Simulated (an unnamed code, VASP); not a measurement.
## HfS2: VASP beside the unnamed code

Aim: how closely do two programs agree when they are given the same cell, functional and k mesh? The structure shown is the end of the VASP relaxation below.

Calculated with the unnamed code; plane waves, with VASP 6.6.1 beside it; single point at PBE and band structure at PBE.

**1. Set-up**

The cell holds 3 atoms: 1 Hf and 2 S. Cell: a = 4.079 Å, b = 4.079 Å, c = 11.000 Å, α = 90.0°, β = 90.0°, γ = 120.0°. Vacuum lies along c.

Structure file:

```
Hf S
1.0
     4.07929    0.00000    0.00000
    -2.03964    3.53276    0.00000
     0.00000    0.00000   11.00000
Hf S
1 2
Direct
  0.00000 0.00000 0.50000
  0.33333 0.66667 0.61069
  0.66667 0.33333 0.38931
```

**2. VASP: relaxation, PBE**

This run makes the geometry at which the two programs are then compared.

Lines of VASP's logs that name or quote its potential files are left out.

INCAR

```
SYSTEM = HfS2
PREC = Accurate
ENCUT = 400
EDIFF = 1E-06
NELM = 100
ISMEAR = 0
SIGMA = 0.05
LREAL = .FALSE.
ALGO = Normal
GGA = PE
NBANDS = 17
LASPH = .TRUE.
LWAVE = .FALSE.
LCHARG = .FALSE.
KPAR = 4
IBRION = 2
NSW = 60
ISIF = 2
EDIFFG = -0.01
```

POSCAR

```
HfS2
1.0
    4.0792851200      0.0000000000      0.0000000000
   -2.0396425600      3.5327645432      0.0000000000
    0.0000000000      0.0000000000     11.0000000000
Hf S
1 2
Direct
    0.0000000000      0.0000000000      0.5000000000
    0.3333333333      0.6666666667      0.6506880610
    0.6666666667      0.3333333333      0.3493119390
```

KPOINTS

```
Automatic mesh
0
Gamma
6 6 1
0 0 0
```

Potentials, in the order of the species: Hf_pv and S (PBE family, release 64).

Command:

```console
$ mpirun -np 8 vasp_std
```

Numbers of over 12 decimals in the logs are rounded to 6 here.

Output:

```text
[banner, memory and clock lines left out]
running    8 mpi-ranks, on    1 nodes
 distrk:  each k-point on    2 cores,    4 groups
 distr:  one band on    1 cores,    2 groups

 POSCAR found type information on POSCAR HfS
 POSCAR found :  2 types and       3 ions
|                                                                             |
|           W    W    AA    RRRRR   N    N  II  N    N   GGGG   !!!           |
|           W    W   A  A   R    R  NN   N  II  NN   N  G    G  !!!           |
|           W    W  A    A  R    R  N N  N  II  N N  N  G       !!!           |
|           W WW W  AAAAAA  RRRRR   N  N N  II  N  N N  G  GGG   !            |
|           WW  WW  A    A  R   R   N   NN  II  N   NN  G    G                |
|           W    W  A    A  R    R  N    N  II  N    N   GGGG   !!!           |
|                                                                             |
|     For optimal performance we recommend to set                             |
|       NCORE = 2 up to number-of-cores-per-socket                            |
|     NCORE specifies how many cores store one orbital (NPAR=cpu/NCORE).      |
|     This setting can greatly improve the performance of VASP for DFT.       |
|     The default, NCORE=1 might be grossly inefficient on modern             |
|     multi-core architectures or massively parallel machines. Do your        |
|     Unfortunately you need to use the default for GW and RPA                |
|     calculations (for HF NCORE is supported but not extensively tested      |
|     yet).                                                                   |
|                                                                             |

 LDA part: xc-table for (Slater+PW92), standard interpolation
|                                                                             |
|           W    W    AA    RRRRR   N    N  II  N    N   GGGG   !!!           |
|           W    W   A  A   R    R  NN   N  II  NN   N  G    G  !!!           |
|           W    W  A    A  R    R  N N  N  II  N N  N  G       !!!           |
|           W WW W  AAAAAA  RRRRR   N  N N  II  N  N N  G  GGG   !            |
|           WW  WW  A    A  R   R   N   NN  II  N   NN  G    G                |
|           W    W  A    A  R    R  N    N  II  N    N   GGGG   !!!           |
|                                                                             |
|     The number of bands has been changed from the values supplied in        |
|     The orbitals not found in the WAVECAR file will be initialized with     |
|     random numbers, which is usually adequate. For correlated               |
|     calculations, however, you should redo the groundstate calculation.     |
|     I found NBANDS = 17. Now, NBANDS = 18.                                  |
|                                                                             |

 POSCAR, INCAR and KPOINTS ok, starting setup
 FFT: planning ... GRIDC
 FFT: planning ... GRID_SOFT
 FFT: planning ... GRID
 WAVECAR not read
 entering main loop
       N       E                     dE             d eps       ncg     rms          rms(c)
DAV:   1     0.689635982848E+02    0.68964E+02   -0.91377E+03   308   0.795E+02
DAV:   2    -0.170752310559E+02   -0.86039E+02   -0.84328E+02   344   0.168E+02
DAV:   3    -0.240803143052E+02   -0.70051E+01   -0.69630E+01   350   0.433E+01
DAV:   4    -0.242086328885E+02   -0.12832E+00   -0.12793E+00   352   0.685E+00
DAV:   5    -0.242120679329E+02   -0.34350E-02   -0.34316E-02   340   0.106E+00    0.238E+01
DAV:   6    -0.209815195007E+02    0.32305E+01   -0.79921E+00   278   0.121E+01    0.239E+01
DAV:   7    -0.209164641338E+02    0.65055E-01   -0.51469E-01   302   0.415E+00    0.188E+01
DAV:   8    -0.208980251263E+02    0.18439E-01   -0.53813E-01   276   0.378E+00    0.649E+00
DAV:   9    -0.208719160053E+02    0.26109E-01   -0.11747E-01   268   0.178E+00    0.950E-01
DAV:  10    -0.208719256288E+02   -0.96235E-05   -0.69106E-03   338   0.400E-01    0.562E-01
DAV:  11    -0.208721309895E+02   -0.20536E-03   -0.31984E-03   332   0.263E-01    0.335E-01
DAV:  12    -0.208720670204E+02    0.63969E-04   -0.10269E-03   312   0.132E-01    0.105E-01
DAV:  13    -0.208720658293E+02    0.11911E-05   -0.12354E-04   328   0.478E-02    0.204E-02
DAV:  14    -0.208720688318E+02   -0.30024E-05   -0.55993E-06   334   0.118E-02    0.295E-02
DAV:  15    -0.208720679011E+02    0.93070E-06   -0.21229E-06   298   0.684E-03
   1 F= -.20872068E+02 E0= -.20872068E+02  d E =-.208721E+02
[...]
2 F= -.21525087E+02 E0= -.21525087E+02  d E =-.653019E+00
[...]
3 F= -.22155715E+02 E0= -.22155715E+02  d E =-.128365E+01
 curvature:  -1.75 expect dE=-0.250E-02 dE for cont linesearch -0.250E-02
 ZBRENT: extrapolating
 opt :   3.2635  next Energy=   -22.157938 (dE=-0.129E+01)
 bond charge predicted
       N       E                     dE             d eps       ncg     rms          rms(c)
DAV:   1    -0.221550666086E+02    0.64738E-03   -0.72626E-01   254   0.352E+00    0.714E-01
DAV:   2    -0.221579343228E+02   -0.28677E-02   -0.33693E-02   296   0.918E-01    0.419E-01
DAV:   3    -0.221578232854E+02    0.11104E-03   -0.57958E-04   348   0.140E-01    0.224E-01
DAV:   4    -0.221577770620E+02    0.46223E-04   -0.29524E-04   346   0.766E-02    0.709E-02
DAV:   5    -0.221577826984E+02   -0.56364E-05   -0.39224E-05   314   0.307E-02    0.237E-02
DAV:   6    -0.221577821893E+02    0.50909E-06   -0.42910E-06   284   0.991E-03
   4 F= -.22157782E+02 E0= -.22157782E+02  d E =-.128571E+01
 curvature:  -1.56 expect dE=-0.108E-04 dE for cont linesearch -0.108E-04
 trial: gam= 0.00000 g(F)=  0.692E-05 g(S)=  0.000E+00 ort =-0.228E-02 (trialstep = 0.145E+01)
 search vector abs. value=  0.692E-05
 reached required accuracy - stopping structural energy minimisation
```

From OUTCAR (step 2):

```text
ion  position               nearest neighbor table
   1  0.000  0.000  0.500-   2 2.88   3 2.88   3 2.88   2 2.88   3 2.88   2 2.88
   2  0.333  0.667  0.651-   1 2.88   1 2.88   1 2.88
   3  0.667  0.333  0.349-   1 2.88   1 2.88   1 2.88

  LATTYP: Found a hexagonal cell.
 ALAT       =     4.0792851200
 C/A-ratio  =     2.6965509094

 Subroutine GETGRP returns: Found 12 space group operations
 (whereof 12 operations were pure point group operations)

The static configuration has the point symmetry D_3d.

 Found      7 irreducible k-points:

   k-points           NKPTS =      7   k-points in BZ     NKDIM =      7   number of bands    NBANDS=     18

   dimension x,y,z NGX =    28 NGY =   28 NGZ =   72
   dimension x,y,z NGXF=    56 NGYF=   56 NGZF=  144

   ENCUT  =  400.0 eV  29.40 Ry    5.42 a.u.   6.65  6.65 17.94*2*pi/ulx,y,z

   NELECT =      22.0000    total number of electrons

 k-points in reciprocal lattice and weights: Automatic mesh
   0.00000000  0.00000000  0.00000000       0.028
   0.16666667 -0.00000000  0.00000000       0.167
   0.33333333  0.00000000  0.00000000       0.167
   0.50000000  0.00000000  0.00000000       0.083
   0.16666667  0.16666667  0.00000000       0.167
   0.33333333  0.16666667  0.00000000       0.333
   0.33333333  0.33333333  0.00000000       0.056

 average (electrostatic) potential at core
       1 -45.5463       2 -92.4419       3 -92.4419

 E-fermi :  -2.0056

 k-point     1 :       0.0000    0.0000    0.0000
  band No.  band energies     occupation
    ...
      7      -5.2927      2.00000
      8      -5.1986      2.00000
      9      -2.6340      2.00000
     10      -2.6340      2.00000
     11      -2.6031      2.00000
     12      -0.4974      0.00000
     13      -0.4974      0.00000
     14       0.2456      0.00000
     15       2.8212      0.00000
     16       3.4957      0.00000
    ...

 k-point     2 :       0.1667   -0.0000    0.0000
  band No.  band energies     occupation
    ...
      7      -5.1228      2.00000
      8      -5.1048      2.00000
      9      -3.6169      2.00000
     10      -3.0665      2.00000
     11      -2.3565      2.00000
     12      -0.3508      0.00000
     13       0.0335      0.00000
     14       0.7594      0.00000
     15       2.2941      0.00000
     16       3.1706      0.00000
    ...

 k-point     3 :       0.3333    0.0000    0.0000
  band No.  band energies     occupation
    ...
      7      -5.0307      2.00000
      8      -4.7369      2.00000
      9      -3.9027      2.00000
     10      -3.6475      2.00000
     11      -2.5258      2.00000
     12      -0.3562      0.00000
     13       0.5630      0.00000
     14       0.6856      0.00000
     15       2.3898      0.00000
     16       3.0893      0.00000
    ...

  Total       -6.2868986     -6.2868986      0.0055875     -0.0000000      0.0000000     -0.0000000
  in kB      -63.5412270    -63.5412270      0.0564720     -0.0000000      0.0000000     -0.0000000
  external PRESSURE =     -42.3419940 kB  Pullay stress =       0.0000000 kB

  energy-cutoff  :      400.00
  volume of cell :      158.52
      direct lattice vectors                 reciprocal lattice vectors
     4.079285120  0.000000000  0.000000000     0.245140992  0.141532218  0.000000000
    -2.039642560  3.532764543  0.000000000     0.000000000  0.283064435  0.000000000
     0.000000000  0.000000000 11.000000000     0.000000000  0.000000000  0.090909091

 POSITION                                       TOTAL-FORCE (eV/Angst)
 -----------------------------------------------------------------------------------
      0.00000      0.00000      5.50000         0.000000      0.000000      0.000000
     -0.00000      2.35518      6.71758         0.000000     -0.000000      0.008470
      2.03964      1.17759      4.28242        -0.000000      0.000000     -0.008470
 -----------------------------------------------------------------------------------
    total drift:                               -0.000000     -0.000000      0.000000

  FREE ENERGIE OF THE ION-ELECTRON SYSTEM (eV)
  ---------------------------------------------------
  free  energy   TOTEN  =       -22.1577821893 eV

  energy  without entropy=      -22.1577821893  energy(sigma->0) =      -22.15778219

 reached required accuracy - stopping structural energy minimisation

[... 3 further parts left out ...]
```

Harder data sets than Hf_pv exist (the GW ones), and pressures, volumes and forces can shift noticeably with them.

**3. The unnamed code: single point, PBE**

The unnamed code runs on its default PAW (the set named soft_2) files.

The same cell, functional, mesh and smearing now go to the unnamed code, which takes its cutoff from its data sets.

input.yaml

```yaml
crystal:
  lattice:
    - [4.07928512, 0.0, 0.0]
    - [-2.03964256, 3.53276454, 0.0]
    - [0.0, 0.0, 11.0]
  atoms:
    - { symbol: Hf, position: [0.0, 0.0, 0.5] }
    - { symbol: S, position: [0.33333333, 0.66666667, 0.61068906] }
    - { symbol: S, position: [0.66666667, 0.33333333, 0.38931094] }
hamiltonian:
  xc: pbe
  pseudopotentials: { kind: paw }
kpoints:
  mp_grid: { grid: [6, 6, 1] }
scf:
  occupations: { method: gaussian, width: 0.05 }
  n_extra_bands: 4
output:
  forces: true
  eigenvalues: true
```

Command:

```console
$ dft run input.yaml --threads 2 --pin off --max-ram 4608MiB --backend cpu --events-out ev --progress --plain --runs-dir out
```

Output:

```text
scf.n_extra_bands = 4 over 19 filled bands (N_el = 38.0): the run solves 23 bands
Engine: dft, aarch64-unknown-linux-gnu
Pseudopotentials: kind: paw
Pseudopotential: Hf, paw, valence charge 26, recommended cutoff 420 eV (normal), Hf.paw
Pseudopotential: S, paw, valence charge 6, recommended cutoff 420 eV (normal), S.paw
Functional definition: PBE
  parameter kappa = 0.804
  parameter beta = 0.066725
  exchange = pbe_x(kappa = kappa, mu = beta*pi^2/3)
  correlation = pbe_c(beta = beta)
Crystal: 3 atoms, lattice volume = 158.523 Å³
Basis set: ecut = 420 eV, 3097 PW (Γ), exchange–correlation on 60×60×150 points (8 copies of the dense FFT grid, shifted against one another)
Bands: 23, of which v1, the nominal top of the filled ones, is band 19 counted from 1 (18 counted from 0)
Symmetry: 12 space group operations
Space group: P-3m1 (ITA 164), of the structure as read, at distance tolerance 5.4e-5 Å
k-points: 7 of 36
Non-local potential: Hf, projectors of the file, l = 0: 3, l = 1: 2, l = 2: 2, l = 3: 3
Non-local potential: S, projectors of the file, l = 0: 2, l = 1: 2, l = 2: 2
PAW form: soft (Blöchl's): semilocal exchange-correlation on the pseudo side does not see the compensation charge
PAW one-centre angular grid: Hf, 590 points (default); XC on 64 Gauss nodes
PAW one-centre angular grid: S, 110 points (default); XC on 64 Gauss nodes
Initial density: superposition of atomic densities (neutral atoms: chi_scale 0, normalization atom), corrected by the library's trained network
Initial wavefunctions: pseudopotential atomic-orbital guess
Functional: x = pbe(κ = 0.804, μ = 0.219515), c = pbe(β = 0.066725)
SCF iter   1: F=—  HF=-17529.474131 eV  |F-HF|=—  |Δ(HF+E_count)|=         —  Δρ=1.90e-3  dr2=1.13e-2  ethr=1.77e-3  ⟨swp⟩=6.4  Hψ=747  notcnv=0
preconditioner: auto → Resta (q_TF=auto, 2.150 Å⁻¹)  ε∞=3.0  [insulator: Δε(μ)=1.749 eV  Ē_g=11.315 eV  σ=0.050 eV  W_gap=1.00  n_scr=36 (ndim 8)  ℏωp=16.2 eV  f_vac=0.520  D(μ)=0.00/eV (n_scr^D=0)  ε∞_Penn≈3.0  vacuum switching on, ρ_ref=9.3e-3 e/Å³]
SCF iter   2: F=—  HF=-17529.472169 eV  |F-HF|=—  |Δ(HF+E_count)|=   1.96e-3  Δρ=6.94e-4  dr2=6.95e-4  ethr=2.99e-5  ⟨swp⟩=2.7  Hψ=374  notcnv=0
SCF iter   3: F=—  HF=-17529.472501 eV  |F-HF|=—  |Δ(HF+E_count)|=   3.32e-4  Δρ=3.73e-4  dr2=1.78e-4  ethr=1.83e-6  ⟨swp⟩=2.0  Hψ=270  notcnv=0
SCF iter   4: F=—  HF=-17529.472818 eV  |F-HF|=—  |Δ(HF+E_count)|=   3.17e-4  Δρ=1.84e-4  dr2=4.61e-5  ethr=4.68e-7  ⟨swp⟩=2.0  Hψ=298  notcnv=0
SCF iter   5: F=—  HF=-17529.472925 eV  |F-HF|=—  |Δ(HF+E_count)|=   1.07e-4  Δρ=5.38e-5  dr2=4.92e-6  ethr=1.21e-7  ⟨swp⟩=2.4  Hψ=273  notcnv=0
SCF iter   6: F=—  HF=-17529.472932 eV  |F-HF|=—  |Δ(HF+E_count)|=   6.89e-6  Δρ=9.57e-6  dr2=1.87e-7  ethr=1.29e-8  ⟨swp⟩=2.0  Hψ=208  notcnv=0
SCF iter   7: F=-17529.472932 eV  HF=-17529.472932 eV  |F-HF|=9.40e-9  |Δ(HF+E_count)|=   1.60e-7  Δρ=2.33e-6  dr2=1.00e-8  ethr=2.63e-10  ⟨swp⟩=7.3  Hψ=785  notcnv=0
SCF 1 converged in 7 iterations: F = -17529.472932 eV  dr2 = 1.00e-8
  greatest PAW one-centre occupation: 0.999 electrons in one spin orbital (limit 2), on the Hf atom at site 0 (counted from 0), in its partial waves of l = 0
SCF converged after 7 iterations
Free energy (F): -17529.472932 eV
Harris-Foulkes:  -17529.472932 eV  (|F-HF|=9.40e-9)
Internal energy: -17529.472932 eV  (E = F + TS)
E sigma→0 (E₀):  -17529.472932 eV
Fermi energy:    1.046691 eV
--- Per-component energies (eV) ---
  E_band       = -551.322995
  E_kinetic    = 625.514091
  E_local      = -15485.080977  (includes V_loc(G=0)·N_el)
  E_nonlocal   = -1188.202969
  E_hartree    = 7256.734971
  E_xc         = -490.559602
  E_vxc        = -436.026252  (∫ρ·V_xc dr)
  E_paw        = -8125.553321  (= ΣΔE_a)
  E_vpaw       = 1419.000035  (= ΣTr[D̂ρ^β])
  E_aug_tail   = 0.000002  (compensation charges beyond the density's cutoff)
  E_ewald      = -122.325127
  E_smearing   = -0.000000  (= −TS)
  E_closure    = -0.000000  (closes the sum)
  Σ components = -17529.472932   (vs F -17529.472932, Δ=0.00e0)
--- Forces (eV/Å), atoms counted from 1 ---
  atom   1  Hf     0.00000000     0.00000000     0.00000000
  atom   2  S      0.00000000     0.00000000     0.05839348
  atom   3  S      0.00000000    -0.00000000    -0.05839348
  max |Σ_I F_I| component: 2.63e-31 eV/Å
--- Band table (eV; the first three rows and the last of 7) ---
  k-point 0: bands = [... 15 lower, -2.7614, -0.1972, -0.1972, -0.1668, 1.9477, 1.9477, 2.7010, 5.2693]
  k-point 1: bands = [... 15 lower, -2.6657, -1.1838, -0.6325, 0.0796, 2.0957, 2.4798, 3.2147, 4.7318]
  k-point 2: bands = [... 15 lower, -2.3116, -1.4695, -1.2172, -0.0897, 2.0916, 3.0115, 3.1383, 4.8303]
  k-point 6: bands = [... 15 lower, -2.8205, -1.0654, -0.9687, -0.9687, 2.1403, 3.2560, 3.2560, 5.1939]
```

Wall time 1.8 s (2 threads of Arm Neoverse N1, shared host); peak memory 0.36 GiB; 3.2 s of CPU time.

**4. Differences**

Known differences besides the PAW data sets themselves: the data sets hold 38 valence electrons in the unnamed code (default PAW (the set named soft_2) files) and 22 in VASP; the cutoff is 420 eV in the unnamed code and 400 eV in VASP. Total energies have different zeros and are not compared.

Compared:

```tsv
quantity	unnamed code	VASP	difference
gap on the k mesh (eV)	1.804	1.794	+0.009
```

At this near-relaxed geometry the largest component of a force difference is 50 meV/Å.

**5. Further runs**

The difference is large enough to ask for its cause, so further runs change the set-up of one program at a time, as the table lists.

```tsv
run	r.m.s. force difference (meV/Å)
as above	24
The unnamed code's larger PAW set (cutoff 620 eV)	26
norm-conserving potentials (cutoff 1143 eV)	25
```

Wall times of the further runs, in the table's order: the unnamed code 3.9 s and the unnamed code 8.3 s, on 2 threads of Arm Neoverse N1, shared host.

**6. The unnamed code: band structure, PBE**

Levels along a path test the potential and the projectors away from the mesh points.

input.yaml

```yaml
crystal:
  lattice:
    - [4.07928512, 0.0, 0.0]
    - [-2.03964256, 3.5327645432, 0.0]
    - [0.0, 0.0, 11.0]
  atoms:
    - { symbol: Hf, position: [0.0, 0.0, 0.5] }
    - { symbol: S, position: [0.3333333333, 0.6666666667, 0.6106890558] }
    - { symbol: S, position: [0.6666666667, 0.3333333333, 0.3893109442] }
hamiltonian:
  xc: pbe
  pseudopotentials: { kind: paw }
kpoints:
  mp_grid: { grid: [9, 9, 1] }
  band_path:
    path:
      - [0.0, 0.0, 0.0]
      - [0.13636, 0.0, 0.0]
      - [0.31818, 0.0, 0.0]
      - [0.5, 0.0, 0.0]
      - [0.4697, 0.06061, 0.0]
      - [0.40909, 0.18182, 0.0]
      - [0.34848, 0.30303, 0.0]
      - [0.30303, 0.30303, 0.0]
      - [0.18182, 0.18182, 0.0]
      - [0.15152, 0.15152, 0.0]
      - [0.06061, 0.06061, 0.0]
      - [0.0, 0.0, 0.0]
      - [0.0, 0.0, 0.18182]
      - [0.0, 0.0, 0.36364]
      - [0.0, 0.0, 0.5]
      - [0.13636, 0.0, 0.5]
      - [0.31818, 0.0, 0.5]
      - [0.5, 0.0, 0.5]
      - [0.4697, 0.06061, 0.5]
      - [0.40909, 0.18182, 0.5]
      - [0.34848, 0.30303, 0.5]
      - [0.30303, 0.30303, 0.5]
      - [0.18182, 0.18182, 0.5]
      - [0.06061, 0.06061, 0.5]
      - [0.5, 0.0, 0.5]
      - [0.5, 0.0, 0.31818]
      - [0.5, 0.0, 0.13636]
      - [0.5, 0.0, 0.0]
      - [0.33333, 0.33333, 0.13636]
      - [0.33333, 0.33333, 0.31818]
      - [0.33333, 0.33333, 0.5]
    npoints: 1
scf:
  occupations: { method: gaussian, width: 0.01 }
  n_extra_bands: 7
output:
  forces: true
  eigenvalues: true
  write_density: true
  write_potential: true
  elf: true
  volumetric_format: npy
```

Output:

```text
[...]
Crystal: 3 atoms, lattice volume = 158.523 Å³
Basis set: ecut = 420 eV, 3097 PW (Γ), exchange–correlation on 60×60×150 points (8 copies of the dense FFT grid, shifted against one another)
Bands: 26, of which v1, the nominal top of the filled ones, is band 19 counted from 1 (18 counted from 0)
Symmetry: 12 space group operations
[...]
k-points: 12 of 81
[...]
--- Band table (eV; the first three rows and the last of 12) ---
  k-point 0: bands = [... 15 lower, -2.7620, -0.1984, -0.1984, -0.1677, 1.9476, 1.9476, 2.7010, 5.2693, ... 3 higher]
  k-point 1: bands = [... 15 lower, -2.7052, -0.7583, -0.4247, -0.0277, 2.0654, 2.2257, 2.9938, 5.0574, ... 3 higher]
  k-point 2: bands = [... 15 lower, -2.5818, -1.4828, -0.8490, 0.1242, 2.1024, 2.7228, 3.3325, 4.5658, ... 3 higher]
  k-point 11: bands = [... 15 lower, -2.8214, -1.0664, -0.9694, -0.9694, 2.1404, 3.2558, 3.2558, 5.1937, ... 3 higher]
[key lines of the parts left out:]
SCF converged after 7 iterations
Free energy (F): -17529.474299 eV
Fermi energy:    1.052574 eV
```

The job ended after 5.7 s (2 threads; peak memory 0.39 GiB).

[end of part 1 of 2]

[Lines on the potential files, build, host, timing and source positions are cut from VASP's logs without a mark.]

[Logs are printed without paths, hosts, clocks, repeated set-up lines and the standing remarks that a program may print on its own settings, such as how far it seeks lower states.]

[Hosts, paths, dates, database ids (printed as entryN), source tags and the programs' standing remarks are cut or masked in the printed files.]
